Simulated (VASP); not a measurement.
Computed with SCAN meta-GGA, VASP's PBE PAW potentials (set 64) (plane waves; VASP 6.6.1).

VASP input:

File POSCAR:
```
Yb
3.7120090
  0.0000000000   0.7071067504   0.7071067504
  0.7071067504   0.0000000000   0.7071067504
  0.7071067504   0.7071067504   0.0000000000
Yb
1
Direct
  0.0000000000   0.0000000000   0.0000000000
```

### KPOINTS
```
kpoints
0
G
  9 9 9
0 0 0
```

**INCAR**
```
# general
SYSTEM   =  Yb
PREC     =  Accurate
ENCUT    =  520
LREAL    =  .FALSE.
LASPH    =  .TRUE.

# electronic loop
EDIFF    =  1E-7
NELM     =  100
ALGO     =  Normal
LMAXMIX  =  6
LMIXTAU  =  .TRUE.

# smearing
ISMEAR   =  0
SIGMA    =  0.05

# functional
METAGGA  =  SCAN

# ions
ISIF     =  2

# output
LWAVE    =  .FALSE.
LCHARG   =  .FALSE.
```

POTCAR, in this order: Yb_2 (PBE.64 set). Program: vasp_std.

What VASP printed:

OSZICAR:
```
       N       E                     dE             d eps       ncg     rms          rms(c)
DAV:   1    -0.455868901364E+02   -0.45587E+02   -0.46783E+03   576   0.935E+02
DAV:   2    -0.503219729405E+02   -0.47351E+01   -0.46248E+01   672   0.544E+01
DAV:   3    -0.503542052230E+02   -0.32232E-01   -0.32232E-01   760   0.526E+00
DAV:   4    -0.503543096758E+02   -0.10445E-03   -0.10445E-03   800   0.238E-01
DAV:   5    -0.503543099119E+02   -0.23610E-06   -0.23602E-06   736   0.740E-03    0.916E+00
DAV:   6    -0.504400645404E+02   -0.85755E-01   -0.63821E-01   560   0.756E+00    0.534E+00
DAV:   7    -0.505625840403E+02   -0.12252E+00   -0.15963E-01   560   0.427E+00    0.210E-01
DAV:   8    -0.504632548879E+02    0.99329E-01   -0.12509E-01   560   0.354E+00    0.103E-01
DAV:   9    -0.505582494846E+02   -0.94995E-01   -0.25338E-02   568   0.171E+00    0.898E-02
DAV:  10    -0.505648119197E+02   -0.65624E-02   -0.20571E-04   712   0.183E-01    0.984E-02
DAV:  11    -0.505303511023E+02    0.34461E-01   -0.29052E-02   568   0.162E+00    0.559E-02
DAV:  12    -0.505303487311E+02    0.23712E-05   -0.26329E-04   776   0.172E-01    0.593E-02
DAV:  13    -0.505292504653E+02    0.10983E-02   -0.21571E-03   560   0.587E-01    0.135E-01
DAV:  14    -0.505289175458E+02    0.33292E-03   -0.12157E-03   560   0.436E-01    0.182E-01
DAV:  15    -0.505288729055E+02    0.44640E-04   -0.54626E-04   560   0.281E-01    0.203E-01
DAV:  16    -0.505286833259E+02    0.18958E-03   -0.56827E-05   576   0.854E-02    0.198E-01
DAV:  17    -0.505283476987E+02    0.33563E-03   -0.11412E-04   560   0.138E-01    0.210E-01
DAV:  18    -0.505286435203E+02   -0.29582E-03   -0.85287E-05   560   0.927E-02    0.199E-01
DAV:  19    -0.505292466976E+02   -0.60318E-03   -0.82941E-04   560   0.392E-01    0.171E-01
DAV:  20    -0.505293513328E+02   -0.10464E-03   -0.17840E-05   696   0.427E-02    0.171E-01
DAV:  21    -0.505294405349E+02   -0.89202E-04   -0.89978E-06   560   0.403E-02    0.162E-01
DAV:  22    -0.505294016998E+02    0.38835E-04   -0.14076E-06   576   0.147E-02    0.167E-01
DAV:  23    -0.505289230633E+02    0.47864E-03   -0.51820E-04   560   0.311E-01    0.194E-01
DAV:  24    -0.505289297074E+02   -0.66441E-05   -0.69763E-06   648   0.271E-02    0.192E-01
DAV:  25    -0.505289384933E+02   -0.87859E-05   -0.67979E-07   616   0.776E-03    0.193E-01
DAV:  26    -0.505287406930E+02    0.19780E-03   -0.96126E-05   560   0.148E-01    0.136E-01
DAV:  27    -0.505285393849E+02    0.20131E-03   -0.34263E-04   568   0.281E-01    0.573E-02
DAV:  28    -0.505281172216E+02    0.42216E-03   -0.33046E-04   576   0.238E-01    0.858E-02
DAV:  29    -0.505280731543E+02    0.44067E-04   -0.10947E-05   640   0.427E-02    0.930E-02
DAV:  30    -0.505281279123E+02   -0.54758E-04   -0.76946E-05   560   0.118E-01    0.889E-02
DAV:  31    -0.505284590056E+02   -0.33109E-03   -0.50335E-04   576   0.281E-01    0.888E-02
DAV:  32    -0.505284106062E+02    0.48399E-04   -0.11749E-03   560   0.463E-01    0.857E-02
DAV:  33    -0.505285645065E+02   -0.15390E-03   -0.35672E-04   560   0.244E-01    0.719E-02
DAV:  34    -0.505284961685E+02    0.68338E-04   -0.17722E-04   560   0.197E-01    0.462E-02
DAV:  35    -0.505284863435E+02    0.98250E-05   -0.14179E-04   560   0.170E-01    0.275E-02
DAV:  36    -0.505284932919E+02   -0.69483E-05   -0.25974E-05   560   0.702E-02    0.292E-02
DAV:  37    -0.505285020801E+02   -0.87883E-05   -0.12463E-05   560   0.522E-02    0.202E-02
DAV:  38    -0.505284842180E+02    0.17862E-04   -0.97459E-06   560   0.418E-02    0.167E-02
DAV:  39    -0.505284752759E+02    0.89421E-05   -0.36153E-06   560   0.252E-02    0.166E-02
DAV:  40    -0.505284817794E+02   -0.65035E-05   -0.69906E-06   560   0.311E-02    0.889E-03
DAV:  41    -0.505284869299E+02   -0.51505E-05   -0.27345E-06   576   0.201E-02    0.351E-03
DAV:  42    -0.505284881838E+02   -0.12538E-05   -0.45817E-07   560   0.936E-03    0.276E-03
DAV:  43    -0.505284895542E+02   -0.13704E-05   -0.48955E-07   560   0.855E-03    0.114E-03
DAV:  44    -0.505284905658E+02   -0.10116E-05   -0.11990E-07   560   0.520E-03    0.605E-04
DAV:  45    -0.505284909732E+02   -0.40736E-06   -0.14113E-07   560   0.393E-03    0.996E-05
DAV:  46    -0.505284908473E+02    0.12584E-06   -0.58184E-09   280   0.107E-03    0.106E-04
DAV:  47    -0.505284907394E+02    0.10794E-06   -0.21496E-09   280   0.535E-04    0.101E-05
DAV:  48    -0.505284907261E+02    0.13319E-07   -0.54203E-10   280   0.277E-04
   1 F= -.50528491E+02 E0= -.50528490E+02  d E =-.243149E-05
```

File OUTCAR:
```
------------------------ aborting loop because EDIFF is reached ----------------------------------------
  FORCE on cell =-STRESS in cart. coord.  units (eV):
  Direction    XX          YY          ZZ          XY          YZ          ZX
  --------------------------------------------------------------------------------------
  Total        0.1768873      0.1768873      0.1768873      0.0000000     -0.0000000      0.0000000
  in kB        7.8360158      7.8360158      7.8360158      0.0000000     -0.0000000      0.0000000
  external PRESSURE =       7.8360158 kB  Pullay stress =       0.0000000 kB
  volume of cell :       36.17
      direct lattice vectors                 reciprocal lattice vectors
     0.000000000  2.624786621  2.624786621    -0.190491675  0.190491675  0.190491675
     2.624786621  0.000000000  2.624786621     0.190491675 -0.190491675  0.190491675
     2.624786621  2.624786621  0.000000000     0.190491675  0.190491675 -0.190491675
 POSITION                                       TOTAL-FORCE (eV/Angst)
 -----------------------------------------------------------------------------------
      0.00000      0.00000      0.00000         0.000000      0.000000      0.000000
 -----------------------------------------------------------------------------------
    total drift:                               -0.000000     -0.000000     -0.000000
  FREE ENERGIE OF THE ION-ELECTRON SYSTEM (eV)
  ---------------------------------------------------
  free  energy   TOTEN  =       -50.5284907261 eV

  energy  without entropy=      -50.5284882946  energy(sigma->0) =      -50.52848951
```
(Selected blocks of OUTCAR.)

OUTCAR:
```
 val. band max:        1.4739575257   @ k =  -0.3333   0.4444   0.2222

 cond. band min:       1.7381279861   @ k =  -0.4444   0.2222   0.0000


 Fermi energy:         1.6062157084

 k-point     1 :       0.0000    0.0000    0.0000
  band No.  band energies     occupation
      1     -21.6003      2.00000
      2     -21.6003      2.00000
      3     -21.5999      2.00000
      4      -3.7802      2.00000
      5       5.0618      0.00000
      6       5.0619      0.00000
      7       5.0619      0.00000
      8       7.3004      0.00000

 k-point     2 :       0.1111    0.0000    0.0000
  band No.  band energies     occupation
      1     -21.6487      2.00000
      2     -21.6063      2.00000
      3     -21.6060      2.00000
      4      -3.4776      2.00000
      5       4.5845      0.00000
      6       5.1940      0.00000
      7       5.1941      0.00000
      8       7.0983      0.00000

 k-point     3 :       0.2222    0.0000    0.0000
  band No.  band energies     occupation
      1     -21.7688      2.00000
      2     -21.6216      2.00000
      3     -21.6213      2.00000
      4      -2.6329      2.00000
      5       3.6454      0.00000
      6       5.2941      0.00000
      7       5.2943      0.00000
      8       7.0611      0.00000

 k-point     4 :       0.3333    0.0000    0.0000
  band No.  band energies     occupation
      1     -21.9010      2.00000
      2     -21.6388      2.00000
      3     -21.6385      2.00000
      4      -1.4508      2.00000
      5       2.7481      0.00000
      6       5.0163      0.00000
      7       5.0165      0.00000
      8       7.8203      0.00000

 k-point     5 :       0.4444    0.0000    0.0000
  band No.  band energies     occupation
      1     -21.9851      2.00000
      2     -21.6500      2.00000
      3     -21.6497      2.00000
      4      -0.3840      2.00000
      5       2.0709      0.00000
      6       4.7647      0.00000
      7       4.7648      0.00000
...
```

The 4f electrons are frozen in the core of the potential (divalent Yb, with a full, non-magnetic 4f shell), so 4f levels are missing from the bands. The band edges are those found on the 9×9×9 mesh alone, and the gap between them doesn't show an insulator: fcc Yb is a (semi)metal at ambient pressure.

The crystal is elemental Yb in the fcc structure, run without spin polarisation or spin–orbit coupling. This cell is one point of a volume scan, at 0.97 of the reference volume.
